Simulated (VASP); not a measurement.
# SiF4 on Si(100), buckled dimers, part 5 of 10

Wanted: the adsorption energy and geometry of SiF4 on Si(100), buckled dimers. The molecule starts over a lower dimer atom site, upright.

VASP 6.6.1, plane waves and PAW; the level of theory is named at each step.

So far. Step 4 (The free molecule): Energy at zero smearing: -28.30446 eV. Step 6 (Going on with the relaxation): The run ended after 4 ionic steps, 0.001 eV below its first step, once the forces on the free atoms met EDIFFG = -0.05.

### 7. Potential and states with the molecule

Level of this step: PBE with D3(BJ); plane waves and PAW (Si, H, F) (VASP).

A static run like the clean slab's shows how the vacuum level shifts, by charge transfer, by any dipole of the adsorbate and by the slab's own rearrangement.

INCAR reads:

```
SYSTEM = Si25H8F4
PREC = Normal
ENCUT = 400
EDIFF = 1E-06
NELM = 120
ISMEAR = 0
SIGMA = 0.05
LREAL = Auto
ALGO = Fast
GGA = PE
IVDW = 12
NBANDS = 96
LORBIT = 11
LWAVE = .FALSE.
LCHARG = .TRUE.
KPAR = 4
NCORE = 2
LASPH = .TRUE.
IDIPOL = 3
LDIPOL = .TRUE.
DIPOL = 0.5 0.5 0.437
LVHAR = .TRUE.
LVACPOTAV = .TRUE.
NEDOS = 1500
```

POSCAR reads:

```
Si25H8F4
1.0
    7.7074639149      0.0000000000      0.0000000000
    0.0000000000      7.7074639149      0.0000000000
    0.0000000000      0.0000000000     27.3233051593
Si H F
25 8 4
Direct
    0.0000000000      0.0000000000      0.3111911200
    0.5000000000      0.0000000000      0.3111911200
    0.0000000000      0.5000000000      0.3111911200
    0.5000000000      0.5000000000      0.3111911200
    0.2500000000      0.0000000000      0.3610569800
    0.7500000000      0.0000000000      0.3610569800
    0.2500000000      0.5000000000      0.3610569800
    0.7500000000      0.5000000000      0.3610569800
    0.2499839861      0.2486731051      0.4077708346
    0.7499889135      0.2510458368      0.4078950366
    0.2499846741      0.7482645293      0.4130550423
    0.7499453525      0.7508735474      0.4131303068
    0.0002271619      0.2484738117      0.4556079880
    0.4997290921      0.2484313704      0.4556057366
    0.0000655255      0.7482633311      0.4645265774
    0.4998384788      0.7482798739      0.4645421597
    0.0157903721      0.0101273606      0.5107047221
    0.4839870724      0.0101207941      0.5107300062
    0.9851620453      0.4857025253      0.5109436456
    0.5146484009      0.4856630383      0.5109320866
    0.2498516782      0.0775602389      0.5647912691
    0.7498881240      0.1232083874      0.5375844787
    0.2498856746      0.3709634106      0.5385015059
    0.7498971096      0.4146082909      0.5642457094
    0.2506939452      0.4166657595      0.7078537117
    0.0000000000      0.1430561400      0.2744909500
    0.0000000000      0.8569438600      0.2744909500
    0.5000000000      0.1430561400      0.2744909500
    0.5000000000      0.8569438600      0.2744909500
    0.0000000000      0.6430561400      0.2744909500
    0.0000000000      0.3569438600      0.2744909500
    0.5000000000      0.6430561400      0.2744909500
    0.5000000000      0.3569438600      0.2744909500
    0.2522331378      0.4597447144      0.6510971431
    0.3860746894      0.5374145096      0.7348231382
    0.0625605374      0.4506624042      0.7288030529
    0.3014039127      0.2200629150      0.7160206382
```

KPOINTS reads:

```
Automatic mesh
0
Gamma
3 3 1
0 0 0
```

PAW data sets: Si, H and F (PBE family, release 64).

On the command line:

```console
> mpirun -np 8 vasp_std
```

Log:

```text
[... set-up lines as in an earlier step ...]
 entering main loop
       N       E                     dE             d eps       ncg     rms          rms(c)
DAV:   1     0.790661622478E+03    0.79066E+03   -0.40478E+04   984   0.854E+02
DAV:   2    -0.596495331753E+02   -0.85031E+03   -0.80832E+03  1320   0.199E+02
DAV:   3    -0.182343895896E+03   -0.12269E+03   -0.12170E+03  1112   0.812E+01
DAV:   4    -0.186260283234E+03   -0.39164E+01   -0.39064E+01  1264   0.160E+01
DAV:   5    -0.186390602382E+03   -0.13032E+00   -0.13029E+00  1432   0.278E+00    0.235E+01
RMM:   6    -0.180214321792E+03    0.61763E+01   -0.13051E+01  1094   0.721E+00    0.132E+01
RMM:   7    -0.178915690290E+03    0.12986E+01   -0.56877E+00  1127   0.484E+00    0.373E+00
RMM:   8    -0.178817992450E+03    0.97698E-01   -0.68692E-01  1216   0.225E+00    0.113E+00
RMM:   9    -0.178806342181E+03    0.11650E-01   -0.18944E-01  1251   0.121E+00    0.547E-01
RMM:  10    -0.178802749274E+03    0.35929E-02   -0.51554E-02  1326   0.581E-01    0.232E-01
RMM:  11    -0.178801789772E+03    0.95950E-03   -0.15177E-02  1235   0.306E-01    0.184E-01
RMM:  12    -0.178801948560E+03   -0.15879E-03   -0.67150E-03  1395   0.207E-01    0.789E-02
RMM:  13    -0.178802923789E+03   -0.97523E-03   -0.13133E-03  1274   0.945E-02    0.543E-02
RMM:  14    -0.178803369774E+03   -0.44599E-03   -0.77426E-04  1333   0.693E-02    0.312E-02
RMM:  15    -0.178804394720E+03   -0.10249E-02   -0.40864E-04  1211   0.414E-02    0.287E-02
RMM:  16    -0.178804635018E+03   -0.24030E-03   -0.10026E-04  1298   0.230E-02    0.176E-02
RMM:  17    -0.178805295524E+03   -0.66051E-03   -0.62693E-05  1211   0.166E-02    0.599E-03
RMM:  18    -0.178805327412E+03   -0.31888E-04   -0.20939E-05  1162   0.894E-03    0.393E-03
RMM:  19    -0.178805589784E+03   -0.26237E-03   -0.28899E-05  1182   0.933E-03    0.364E-03
RMM:  20    -0.178805624370E+03   -0.34586E-04   -0.44797E-06  1030   0.441E-03    0.310E-03
RMM:  21    -0.178805666439E+03   -0.42069E-04   -0.32493E-06   974   0.368E-03    0.237E-03
RMM:  22    -0.178805695680E+03   -0.29242E-04   -0.17995E-06   906   0.234E-03    0.946E-04
RMM:  23    -0.178805710660E+03   -0.14980E-04   -0.70047E-07   838   0.154E-03    0.513E-04
RMM:  24    -0.178805720533E+03   -0.98729E-05   -0.39430E-07   780   0.123E-03    0.322E-04
RMM:  25    -0.178805722960E+03   -0.24270E-05   -0.76759E-08   576   0.743E-04    0.189E-04
RMM:  26    -0.178805724567E+03   -0.16066E-05   -0.57990E-08   567   0.755E-04    0.216E-04
RMM:  27    -0.178805724773E+03   -0.20657E-06   -0.79022E-09   434   0.560E-04
 [... a notice as in an earlier step ...]

   1 F= -.18522572E+03 E0= -.18522571E+03  d E =-.204580E-04
```

Elapsed: 2.4 min, on 8 MPI ranks of AMD EPYC 7R43, shared host; peak memory 3.7 GiB.

OUTCAR, selected parts (step 7):

```text
   NELECT =     136.0000    total number of electrons

 dipolmoment           0.000000      0.000000     -0.000031 electrons x Angstroem

 E-fermi :  -1.4148

 k-point     1 :       0.0000    0.0000    0.0000
  band No.  band energies     occupation
    ...
     64      -2.1752      2.00000
     65      -2.0834      2.00000
     66      -2.0463      2.00000
     67      -1.8084      2.00000
     68      -1.8022      2.00000
     69      -1.2947      0.00068
     70      -0.4459      0.00000
     71      -0.4014      0.00000
     72      -0.2947      0.00000
     73      -0.0784      0.00000
    ...

 Edisp (eV)   -6.42000

  Total      -8.75930     1.21549    -9.37701    -0.00062     0.60722     0.01599
  in kB      -8.64617     1.19979    -9.25590    -0.00061     0.59937     0.01579
  external pressure =       -5.57 kB  Pullay stress =        0.00 kB

 POSITION                                       TOTAL-FORCE (eV/Angst)
 -----------------------------------------------------------------------------------
      0.00000      0.00000      8.50277         0.004089     -0.166630     -0.317217
      3.85373      0.00000      8.50277        -0.003973     -0.166018     -0.317192
      0.00000      3.85373      8.50277         0.000141      0.149562     -0.317130
      3.85373      3.85373      8.50277         0.000099      0.149442     -0.317409
      1.92687      0.00000      9.86527        -0.000890     -0.496522     -0.359936
      5.78060      0.00000      9.86527        -0.000448     -0.315747     -0.318645
      1.92687      3.85373      9.86527        -0.000124      0.288046     -0.353304
      5.78060      3.85373      9.86527        -0.001768      0.456474     -0.347711
      1.92674      1.91664     11.14165         0.000004      0.002763     -0.003686
      5.78051      1.93493     11.14504        -0.000272     -0.003265     -0.005465
      1.92675      5.76722     11.28603        -0.000806      0.002812     -0.001650
      5.78018      5.78733     11.28809         0.001195     -0.010348      0.000613
      0.00175      1.91510     12.44872        -0.001048      0.002526      0.007160
      3.85164      1.91478     12.44865         0.000445      0.002328      0.007427
      0.00051      5.76721     12.69240        -0.000361      0.000345     -0.008006
      3.85249      5.76734     12.69283         0.000866     -0.000689     -0.009378
      0.12170      0.07806     13.95414        -0.004334     -0.007299      0.008226
      3.73031      0.07801     13.95483         0.006269     -0.007373      0.008596
      7.59310      3.74353     13.96067         0.004696      0.016707      0.013163
      3.96663      3.74323     13.96035        -0.004798      0.015840      0.013126
      1.92572      0.59779     15.43196         0.000247      0.006844      0.022788
      5.77974      0.94962     14.68858        -0.000066      0.001046      0.023680
      1.92598      2.85919     14.71364        -0.000168      0.019759      0.012471
      5.77980      3.19558     15.41706         0.000701      0.024193      0.029929
[...]
-----------------------------------------------------------------------------------
    total drift:                                0.004247      0.011092     -0.095090

  FREE ENERGIE OF THE ION-ELECTRON SYSTEM (eV)
  ---------------------------------------------------
  free  energy   TOTEN  =      -185.2257245501 eV

  energy  without entropy=     -185.2257040920  energy(sigma->0) =     -185.22571432

 vacuum level on the upper side and lower side of the slab         3.519         3.520

[... 6 parts as in an earlier step ...]

[... 10 further parts left out ...]
```

Numbers from this step:

```yaml
electronic_cycles: 27
fermi_energy: -1.415 eV
dipole_moment: 0, 0, -3.10e-5 e·Å
vacuum_levels: 3.519, 3.52 eV
ionisation_potentials_of_the_upper_and_lower_face: 5.067, 5.068 eV
electron_affinities_of_the_upper_and_lower_face: 4.814, 4.815 eV
gap_on_the_k_mesh: 0.2530 eV
least_direct_gap_on_the_k_mesh: 0.5075 eV
```

The density of states has structure finer than the step of the table below, so its rows give means over 0.5 eV, whole bins alone (the curve runs from -12.0 to 6.18 eV). Peaks (eV: height): total -8.26: 49.3, -6.80: 44.8, -6.67: 45.8, -5.70: 53.2; Si s -10.19: 6.17, -9.29: 8.10, -8.74: 6.21, -8.60: 7.42; Si p -2.25: 8.41, -1.90: 7.72, -1.69: 9.08, -0.93: 8.13; H s -4.73: 1.65, -4.11: 1.77, -3.90: 1.78, -2.25: 2.30; F s -10.19: 1.56, -8.26: 1.08, 3.56: 0.360.

Means over bins of 0.069 eV. Density of states against energy, zero at the valence-band top; means over each step; values in states/eV/cell:

| energy (eV) | total | Si s | Si p | H s | F s | F p |
| --- | --- | --- | --- | --- | --- | --- |
| -11.5 | 1.63 | 0.679 | 0.0209 | 0.00318 | 0 | 2.9e-4 |
| -11.0 | 2.38 | 0.982 | 0.0443 | 0.00443 | 2.8e-5 | 6.7e-4 |
| -10.5 | 6.51 | 2.57 | 0.166 | 0.0520 | 0.0404 | 0.257 |
| -10.0 | 7.01 | 2.23 | 0.0914 | 0.0504 | 0.307 | 1.92 |
| -9.5 | 10.5 | 4.35 | 0.384 | 0.144 | 5.1e-4 | 0.00436 |
| -9.0 | 4.61 | 1.88 | 0.175 | 0.149 | 6.5e-4 | 0.0155 |
| -8.5 | 20.3 | 5.16 | 1.49 | 0.543 | 0.200 | 4.93 |
| -8.0 | 11.6 | 2.73 | 0.935 | 0.362 | 0.131 | 3.17 |
| -7.5 | 4.71 | 1.82 | 0.357 | 0.133 | 3.8e-4 | 0.0132 |
| -7.0 | 12.3 | 1.70 | 0.459 | 0.282 | 0.00165 | 5.37 |
| -6.5 | 19.6 | 2.24 | 0.792 | 0.345 | 0.0139 | 9.53 |
| -6.0 | 12.3 | 2.78 | 1.46 | 0.299 | 1.6e-4 | 1.95 |
| -5.5 | 16.7 | 1.89 | 1.08 | 0.297 | 3.1e-4 | 7.82 |
| -5.0 | 5.41 | 1.01 | 0.887 | 0.529 | 1.1e-4 | 0.00488 |
| -4.5 | 7.26 | 1.33 | 1.29 | 0.612 | 3.1e-4 | 0.00387 |
| -4.0 | 7.88 | 0.518 | 1.68 | 1.15 | 5.3e-5 | 6.1e-4 |
| -3.5 | 13.4 | 0.947 | 3.67 | 0.464 | 3.9e-4 | 0.00395 |
| -3.0 | 14.5 | 0.643 | 4.34 | 0.483 | 5.6e-4 | 0.00474 |
| -2.5 | 16.2 | 0.498 | 5.13 | 0.870 | 5.2e-4 | 0.00318 |
| -2.0 | 18.9 | 0.524 | 6.26 | 0.914 | 4.2e-4 | 0.00290 |
| -1.5 | 18.1 | 0.320 | 6.29 | 0.906 | 3.9e-4 | 0.00273 |
| -1.0 | 11.1 | 0.158 | 4.10 | 0.320 | 2.9e-4 | 0.00240 |
| -0.5 | 8.42 | 0.272 | 2.89 | 0.192 | 9.2e-4 | 0.00339 |
| 0.0 | 5.30 | 0.320 | 1.67 | 0.0240 | 6.0e-4 | 0.00255 |
| 0.5 | 1.12 | 0.113 | 0.219 | 0.00128 | 7.2e-4 | 0.00130 |
| 1.0 | 6.62 | 0.387 | 1.63 | 0.0332 | 0.00612 | 0.00888 |
| 1.5 | 3.15 | 0.267 | 0.504 | 0.0126 | 0.00235 | 0.00267 |
| 2.0 | 11.3 | 1.29 | 1.50 | 0.174 | 0.00112 | 0.00215 |
| 2.5 | 13.9 | 1.38 | 2.04 | 0.170 | 0.00327 | 0.00397 |
| 3.0 | 17.2 | 1.66 | 2.68 | 0.169 | 0.0139 | 0.0193 |
| 3.5 | 23.8 | 1.63 | 3.61 | 0.251 | 0.176 | 0.249 |
| 4.0 | 18.8 | 0.991 | 3.29 | 0.164 | 0.0497 | 0.0865 |
| 4.5 | 15.9 | 1.08 | 2.82 | 0.133 | 0.0105 | 0.0328 |
| 5.0 | 0.143 | 0.0114 | 0.0282 | 0.00114 | 4.8e-5 | 1.7e-4 |
| 5.5 | 0 | 0 | 0 | 0 | 0 | 0 |

The planar average of the electrostatic potential oscillates, so the rows of the table below give means over windows of 1.37 Å about each position, cut where the curve ends. Its maxima inside the range that stand out by 2 % of the span (Å: eV): 9.2: -3.11, 10.5: -3.40, 11.9: -3.54, 13.3: -3.34, 17.1: 4.65, 18.3: 3.95. Its minima: 8.6: -7.15, 9.9: -7.76, 11.2: -7.68, 12.6: -7.41, 14.1: -9.15, 17.9: 3.62, 19.6: 0.0696.

Zero at the Fermi level. Table of planar average of the electrostatic potential by height; means over each step:

| height (Å) | planar average of the electrostatic potential (eV) |
| --- | --- |
| 0.69 | 4.94 |
| 2.06 | 4.94 |
| 3.43 | 4.94 |
| 4.79 | 4.94 |
| 6.17 | 4.77 |
| 7.54 | 0.682 |
| 8.91 | -5.28 |
| 10.28 | -5.70 |
| 11.65 | -5.69 |
| 13.02 | -5.56 |
| 14.39 | -7.30 |
| 15.76 | -0.561 |
| 17.12 | 4.25 |
| 18.50 | 3.24 |
| 19.86 | 1.36 |
| 21.23 | 4.79 |
| 22.61 | 4.94 |
| 23.98 | 4.94 |
| 25.35 | 4.94 |
| 26.71 | 4.94 |

Density of states in the PAW spheres, an atom over height of the layer and energy from the Fermi level.

Values in states/eV, 22 rows by 15 columns, each cell a mean:
```
0.000 0.000 0.001 0.003 0.001 0.005 0.001 0.005 0.031 0.008 0.001 0.000 0.000 0.000 0.000
0.000 0.001 0.006 0.010 0.003 0.020 0.004 0.020 0.122 0.033 0.003 0.001 0.000 0.000 0.000
0.002 0.010 0.017 0.051 0.014 0.107 0.007 0.064 0.089 0.277 0.002 0.000 0.001 0.000 0.000
0.006 0.061 0.053 0.129 0.080 0.175 0.066 0.134 0.190 0.469 0.003 0.000 0.001 0.000 0.000
0.022 0.069 0.094 0.197 0.058 0.182 0.034 0.128 0.237 0.361 0.004 0.001 0.001 0.000 0.000
0.028 0.090 0.150 0.112 0.080 0.066 0.071 0.127 0.110 0.140 0.002 0.000 0.000 0.000 0.000
0.041 0.128 0.189 0.170 0.257 0.123 0.291 0.185 0.247 0.288 0.002 0.000 0.000 0.000 0.000
0.059 0.145 0.140 0.255 0.158 0.228 0.171 0.211 0.195 0.171 0.003 0.000 0.000 0.000 0.000
0.113 0.275 0.230 0.248 0.222 0.240 0.281 0.305 0.281 0.243 0.003 0.000 0.000 0.000 0.000
0.124 0.387 0.355 0.236 0.293 0.278 0.296 0.305 0.215 0.291 0.002 0.000 0.000 0.000 0.000
0.083 0.287 0.287 0.169 0.207 0.231 0.208 0.270 0.131 0.196 0.002 0.000 0.000 0.000 0.000
0.175 0.378 0.385 0.361 0.451 0.281 0.306 0.236 0.192 0.235 0.005 0.000 0.000 0.000 0.000
0.100 0.269 0.259 0.233 0.271 0.187 0.236 0.190 0.185 0.136 0.003 0.000 0.000 0.000 0.000
0.074 0.232 0.251 0.208 0.259 0.182 0.248 0.168 0.165 0.116 0.003 0.000 0.000 0.000 0.000
0.063 0.195 0.256 0.231 0.216 0.187 0.209 0.194 0.174 0.134 0.004 0.000 0.000 0.000 0.000
0.058 0.170 0.247 0.294 0.259 0.234 0.209 0.196 0.209 0.163 0.006 0.001 0.000 0.000 0.000
0.062 0.184 0.197 0.219 0.181 0.262 0.230 0.211 0.164 0.132 0.004 0.000 0.000 0.000 0.000
0.098 0.215 0.144 0.164 0.150 0.171 0.201 0.179 0.134 0.102 0.002 0.000 0.000 0.000 0.000
0.141 0.240 0.096 0.063 0.033 0.083 0.055 0.056 0.040 0.023 0.001 0.000 0.000 0.000 0.000
0.105 0.156 0.066 0.035 0.035 0.062 0.071 0.082 0.092 0.101 0.002 0.000 0.000 0.000 0.000
0.061 0.083 0.062 0.081 0.099 0.119 0.132 0.177 0.218 0.206 0.004 0.000 0.000 0.000 0.000
0.137 0.130 0.017 0.063 0.044 0.059 0.043 0.060 0.092 0.049 0.002 0.000 0.000 0.000 0.000
```
Columns: height of the layer (Å) from 7.5 to 20.1 (not evenly spaced); rows upwards: energy from the Fermi level (eV) from -4.9 to 0.5.

Force (size) by element, in eV/Å:

| element | atoms | mean | spread (r.m.s.) | least | largest |
| --- | --- | --- | --- | --- | --- |
| Si | 25 | 0.151 | 0.205 | 0.003 | 0.613 |
| H | 8 | 0.338 | 0.019 | 0.318 | 0.359 |
| F | 4 | 0.028 | 0.012 | 0.019 | 0.049 |

The atoms with the largest values:

| atom | x, y, z (Å) | force (eV/Å) |
| --- | --- | --- |
| Si5 | 1.93, 0.00, 9.87 | -0.001, -0.497, -0.360 |
| Si8 | 5.78, 3.85, 9.87 | -0.002, 0.456, -0.348 |
| Si7 | 1.93, 3.85, 9.87 | 0.000, 0.288, -0.353 |
| Si6 | 5.78, 0.00, 9.87 | 0.000, -0.316, -0.319 |
| H26 | 0.00, 1.10, 7.50 | 0.005, 0.113, 0.340 |
| H28 | 3.85, 1.10, 7.50 | -0.005, 0.113, 0.340 |
| Si1 | 0.00, 0.00, 8.50 | 0.004, -0.167, -0.317 |
| Si2 | 3.85, 0.00, 8.50 | -0.004, -0.166, -0.317 |

Valence density in the cb plane at fractional x = 0.000, with atoms of Si and H within 0.2 Å of it. It is the smooth field of the valence electrons, not physical close to the nuclei.

Ten steps, logarithmic in the rise over the least value, from '0' (-0.1 e/Å³) to '9' (1.5 e/Å³), each cell a mean:
```
44444444444444444456787567765444455677667655
44444444444444444456898776655444556778776654
44444444444444444457998766554455567788766544
44444444444444444456887655544455677777765444
44444444444444444445666554444456775467655444
44444444444444444445666554444456775467655444
44444444444444444456887655544455677777765444
44444444444444444457998766554455567788766544
44444444444444444456898776655444556778776654
44444444444444444456787557765444455677667655
44444444444444444445677357765444455676357765
44444444444444444456788767655444556777667665
44444444444444444457998766655455567778777655
44444444444444444457998765554556677787766554
44444444444444444456776555444556766777655544
44444444444444444445666554444556760577655544
44444444444444444456776655444556766777655544
44444444444444444457998765554556677787766554
44444444444444444457998766655555567777776655
44444444444444444456788767655444556777667665
44444444444444444445676157765444455676257765
```
Columns run along c (16.0 Å, from fractional 0.00 to 0.59 of the cell), rows up along b (7.7 Å). Atoms in or near the plane, at fractional coordinates: Si at (0.31, 0.00), Si at (0.31, 0.50), Si at (0.46, 0.25), Si at (0.46, 0.75), Si at (0.51, 0.01), Si at (0.51, 0.49), H at (0.27, 0.14), H at (0.27, 0.86), H at (0.27, 0.64), H at (0.27, 0.36).

Electrostatic potential energy in the cb plane at fractional x = 0.000, with atoms of Si and H within 0.2 Å of it. With pseudopotentials it is smooth inside the atoms' cores, unlike the true potential.

Values in eV, 11 rows by 16 columns, each cell a mean:
```
  4   4   4   4   4   4   3  -6 -52 -15   2   2  -1 -25 -35   0
  4   4   4   4   4   4   3 -14  -5  -1   2   0 -19 -12  -2   2
  4   4   4   4   4   4   3   0   2   2   2  -2 -61 -38   1   3
  4   4   4   4   4   4   3 -12  -2   0   2  -1 -33 -19   0   2
  4   4   4   4   4   4   3  -7 -39 -10   2   2  -2 -17 -23   1
  4   4   4   4   4   4   3  -7 -70 -23   2   2   0 -43 -57  -1
  4   4   4   4   4   4   3 -11 -22  -6   2   0  -5 -18 -24   0
  4   4   4   4   4   3   3  -7   0   1   2  -6 -55 -14  -1   2
  4   4   4   4   4   3   3  -3   1   2   2  -8 -67 -17   0   2
  4   4   4   4   4   4   3 -13 -12  -3   2  -1 -11 -11 -13   1
  4   4   4   4   4   4   3  -6 -65 -20   2   2   0 -41 -53  -1
```
Columns run along c (16.0 Å, from fractional 0.00 to 0.59 of the cell; values clipped at the 3rd and 97th percentile), rows up along b (7.7 Å). Atoms in or near the plane, at fractional coordinates: Si at (0.31, 0.00), Si at (0.31, 0.50), Si at (0.46, 0.25), Si at (0.46, 0.75), Si at (0.51, 0.01), Si at (0.51, 0.49), H at (0.27, 0.14), H at (0.27, 0.86), H at (0.27, 0.64), H at (0.27, 0.36).

The map of layer states is cut here 0.5 eV above the Fermi level, so it leaves out the states above that, and it starts at -5 eV, leaving out a taller peak below that would set the scale.

At the end the adsorbate's closest contact with the slab is F-Si at 3.15 Å, 0.68 Å to the side of the slab's atom, and its lowest atom lies 2.36 Å above the highest atom of the slab.

The vacuum level lies 5.07 eV above the highest filled level at the upper face; both faces agree, as the slab has next to no dipole.

The program found no field-free point at its default tolerance, but its printed level agrees with the flat part of the planar average.

### 8. Derived quantities

This step: slab, PBE + D3(BJ); plane waves and PAW (VASP 6.6.1).

No new run; the numbers come from the runs before.

Numbers from this step:

| Quantity | Value |
| --- | --- |
| adsorption energy | -0.1645 eV |
| highest filled level below the vacuum, with the molecule | 5.067 eV |
| shortest molecule-surface distance | 3.152 Å |
| nearest pair | F-Si |
| change of that level's depth | -0.07190 eV |
| ionisation potential at the upper face | 5.139 eV |

Adsorption energy = -185.226 eV (slab with the molecule) less -156.757 eV (clean slab) less -28.304 eV (free molecule), all at zero smearing; the cell's area is 59.4 Å².

(Continued in part 6 of 10.)

[Lines on the potential files, build, host, timing and source positions are cut from VASP's logs without a mark.]

[Logs are printed without paths, hosts, clocks, repeated set-up lines and the standing remarks that a program may print on its own settings, such as how far it seeks lower states.]

[Hosts, paths, dates, database ids (printed as entryN), source tags and the programs' standing remarks are cut or masked in the printed files.]

[Runs that stopped without an error message from VASP are left out.]

[In band tables of VASP the shares of atoms and orbitals are scaled to a sum of 1 inside the atoms' spheres.]
